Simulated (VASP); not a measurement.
Method: PBE GGA, VASP's PBE PAW potentials (set 64) (plane waves; VASP).

A VASP calculation is set up with these files.

### INCAR
```
ALGO = Normal
EDIFF = 1E-6
EDIFFG = -0.02
ENCUT = 500
GGA = PE
IBRION = 2
ISIF = 3
ISMEAR = 0
LASPH = .TRUE.
LCHARG = .FALSE.
LMAXMIX = 4
LREAL = .FALSE.
LWAVE = .FALSE.
NELM = 100
NSW = 40
PREC = Accurate
PSTRESS = 450
SIGMA = 0.05
SYSTEM = PbTe
```

File KPOINTS:
```
K-points
0
Gamma
 8 8 8
```

**POSCAR**
```
PbTe
1
   -0.0000000000     2.8385498401     2.8385498401
    2.8385498401     0.0000000000     2.8385498401
    2.8385498401     2.8385498401     0.0000000000
Te Pb
1 1
Direct
  0.5000000000   0.5000000000   0.5000000000
  0.0000000000   0.0000000000   0.0000000000
```

POTCAR, in this order: Te Pb_d (PBE.64 set). Program: vasp_std.

The resulting files:

**OSZICAR**
```
       N       E                     dE             d eps       ncg     rms          rms(c)
DAV:   1     0.153338652667E+03    0.15334E+03   -0.94961E+03   826   0.149E+03
DAV:   2     0.477984783034E+01   -0.14856E+03   -0.14584E+03   836   0.359E+02
DAV:   3    -0.498726935777E+01   -0.97671E+01   -0.95191E+01  1082   0.951E+01
DAV:   4    -0.521099691120E+01   -0.22373E+00   -0.22367E+00   964   0.157E+01
DAV:   5    -0.521833492883E+01   -0.73380E-02   -0.73379E-02  1198   0.274E+00    0.100E+01
DAV:   6    -0.516263435249E+01    0.55701E-01   -0.72586E-02  1138   0.348E+00    0.619E+00
DAV:   7    -0.515139748500E+01    0.11237E-01   -0.63574E-02  1060   0.233E+00    0.476E-01
DAV:   8    -0.514992783099E+01    0.14697E-02   -0.98462E-03  1088   0.131E+00    0.290E-01
DAV:   9    -0.515004399177E+01   -0.11616E-03   -0.66764E-04   962   0.211E-01    0.579E-02
DAV:  10    -0.515003792061E+01    0.60712E-05   -0.16803E-05  1156   0.359E-02    0.156E-02
DAV:  11    -0.515003892811E+01   -0.10075E-05   -0.65443E-06   926   0.191E-02    0.107E-02
DAV:  12    -0.515003853744E+01    0.39067E-06   -0.33035E-07   580   0.423E-03
   1 F= 0.76975465E+01 E0= 0.76976753E+01  d E =0.769755E+01
```

OUTCAR:
```
------------------------ aborting loop because EDIFF is reached ----------------------------------------
  FORCE on cell =-STRESS in cart. coord.  units (eV):
  Direction    XX          YY          ZZ          XY          YZ          ZX
  --------------------------------------------------------------------------------------
  Total       12.8522771     12.8522771     12.8522771      0.0000000      0.0000000      0.0000000
  in kB      450.1643453    450.1643453    450.1643453      0.0000000      0.0000000      0.0000000
  external PRESSURE =       0.1643453 kB  Pullay stress =     450.0000000 kB
  volume of cell :       45.74
      direct lattice vectors                 reciprocal lattice vectors
     0.000000000  2.838549840  2.838549840    -0.176146282  0.176146282  0.176146282
     2.838549840  0.000000000  2.838549840     0.176146282 -0.176146282  0.176146282
     2.838549840  2.838549840  0.000000000     0.176146282  0.176146282 -0.176146282
  FREE ENERGIE OF THE ION-ELECTRON SYSTEM (eV)
  ---------------------------------------------------
  free  energy   TOTEN  =        -5.1500385374 eV

  energy  without entropy=       -5.1497809424  energy(sigma->0) =       -5.14990974
  enthalpy is  TOTEN    =         7.6975464528 eV   P V=       12.8475849902

 reached required accuracy - stopping structural energy minimisation
```
(Selected blocks of OUTCAR.)

File OUTCAR:
```
 val. band max:       11.5862915202   @ k =  -0.2500   0.1250   0.0000

 cond. band min:      11.7187598307   @ k =   0.5000   0.0000   0.0000


 Fermi energy:        11.6611128270

 k-point     1 :       0.0000    0.0000    0.0000
  band No.  band energies     occupation
      1      -6.2388      2.00000
      2      -6.2388      2.00000
      3      -6.1846      2.00000
      4      -6.1846      2.00000
      5      -6.1846      2.00000
      6      -4.3867      2.00000
      7       7.5827      2.00000
      8       8.6667      2.00000
      9       8.6667      2.00000
     10       8.6667      2.00000
     11      16.0441      0.00000
     12      16.0441      0.00000
     13      16.0441      0.00000
     14      16.4991      0.00000

 k-point     2 :       0.1250    0.0000    0.0000
  band No.  band energies     occupation
      1      -6.2509      2.00000
      2      -6.2509      2.00000
      3      -6.1856      2.00000
      4      -6.1752      2.00000
      5      -6.1752      2.00000
      6      -4.1697      2.00000
      7       5.7746      2.00000
      8       8.7444      2.00000
      9       8.7444      2.00000
     10      10.0854      2.00000
     11      14.7849      0.00000
     12      15.0456      0.00000
     13      15.0456      0.00000
     14      16.1957      0.00000

 k-point     3 :       0.2500    0.0000    0.0000
  band No.  band energies     occupation
      1      -6.2837      2.00000
      2      -6.2837      2.00000
      3      -6.1908      2.00000
      4      -6.1486      2.00000
      5      -6.1486      2.00000
      6      -3.5259      2.00000
      7       3.4902      2.00000
      8       8.9822      2.00000
      9       8.9822      2.00000
     10      11.1051      2.00000
     11      13.4314      0.00000
     12      13.5292      0.00000
     13      13.5292      0.00000
     14      16.7926      0.00000

 k-point     4 :       0.3750    0.0000    0.0000
  band No.  band energies     occupation
...
```

Unless said otherwise, spin-orbit coupling is left out, though it shifts the bands of the heavy elements here.

The compound is PbTe, held by symmetry in the rock salt structure. This is a hypothetical phase at such a pressure, since real PbTe leaves rock salt for other structures well below it. It was relaxed first under an external pressure of 45 GPa.
